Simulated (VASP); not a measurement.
A run of VASP 6.6.1:

Contents of INCAR:

```
SYSTEM = Ti2O
ALGO = Normal
EDIFF = 1E-7
ENCUT = 520
GGA = PS
ISIF = 2
ISMEAR = -1
LASPH = .TRUE.
LCHARG = .FALSE.
LREAL = .FALSE.
LWAVE = .FALSE.
NBANDS = 22
NELM = 80
PREC = Accurate
SIGMA = 0.05
```

File KPOINTS:

```
k-points
0
G
  10 10 6
  0 0 0
```

POSCAR

```
Ti2O
1.0
    2.9194000000      0.0000000000      0.0000000000
   -1.4597000000      2.5282745638      0.0000000000
    0.0000000000      0.0000000000      4.7130000000
Ti O
2 1
Direct
    0.3333333333      0.6666666667      0.7212600000
    0.6666666667      0.3333333333      0.2787400000
    0.0000000000      0.0000000000      0.0000000000
```

Potentials or basis: VASP PAW PBE potentials, release 64 (Ti_sv, O).

Run with:

```bash
$ cat potpaw_PBE.64/Ti_sv/POTCAR potpaw_PBE.64/O/POTCAR > POTCAR
$ mpirun -np 1 vasp_std > vasp.out
```

Hardware: 1 thread of Intel(R) Xeon(R) 6975P-C (Granite Rapids) (shared host).

Problem. How long does it take, and how much memory?

Solution. Wall time 22 s on 1 thread of Intel(R) Xeon(R) 6975P-C (Granite Rapids) (shared host), peak memory 0.18 GiB. Counts: scf iterations 15, k points 72.
